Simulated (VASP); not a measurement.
Level of theory: PBE GGA, VASP's PBE PAW potentials (set 64) (plane waves; VASP 6.6.1).

The input files of a VASP run:

File POSCAR:
```
LiI
1
    0.0000000000     3.0100000000     3.0100000000
    3.0100000000     0.0000000000     3.0100000000
    3.0100000000     3.0100000000     0.0000000000
Li I
1 1
Direct
  0.0000000000   0.0000000000   0.0000000000
  0.5000000000   0.5000000000   0.5000000000
```

File KPOINTS:
```
Automatic
0
Gamma
 6 6 6
0 0 0
```

INCAR:
```
SYSTEM = LiI
ENCUT = 520
ISMEAR = 0
NELM = 100   ! most electronic steps
LREAL = .FALSE.
PREC = Accurate
LASPH = .TRUE.
SIGMA = 0.05   ! width (eV)
GGA = PE
LCHARG = .FALSE.
ALGO = Normal   ! blocked Davidson
LWAVE = .TRUE.
LMAXMIX = 4   ! l cut-off of mixed one-centre charges
EDIFF = 1E-6   ! SCF stop (eV)
```

POTCAR, in this order: Li_sv I (PBE.64 set). Program: vasp_std.

Unless said otherwise, spin-orbit coupling is left out, though it shifts the bands of the heavy elements here.

Predict the energy per atom (σ→0), band gap (on the k-mesh).

The energy per atom (σ→0) is -2.915 eV/atom and the band gap (on the k-mesh) is 4.26 eV.

OSZICAR:
```
...
DAV:   7    -0.582941436437E+01   -0.51566E-02   -0.32374E-02   361   0.116E+00    0.322E-01
DAV:   8    -0.583018502190E+01   -0.77066E-03   -0.38242E-03   317   0.454E-01    0.621E-02
DAV:   9    -0.583020014991E+01   -0.15128E-04   -0.10349E-04   413   0.929E-02    0.528E-02
DAV:  10    -0.583019668451E+01    0.34654E-05   -0.32490E-05   328   0.421E-02    0.392E-02
DAV:  11    -0.583021000546E+01   -0.13321E-04   -0.25662E-05   316   0.394E-02    0.102E-02
DAV:  12    -0.583021385310E+01   -0.38476E-05   -0.65384E-07   340   0.744E-03    0.189E-03
DAV:  13    -0.583021402108E+01   -0.16798E-06   -0.18268E-07   184   0.379E-03
   1 F= -.58302140E+01 E0= -.58302140E+01  d E =-.160051E-22
```

The compound is LiI in the rock salt structure. The cell was not relaxed at this level.
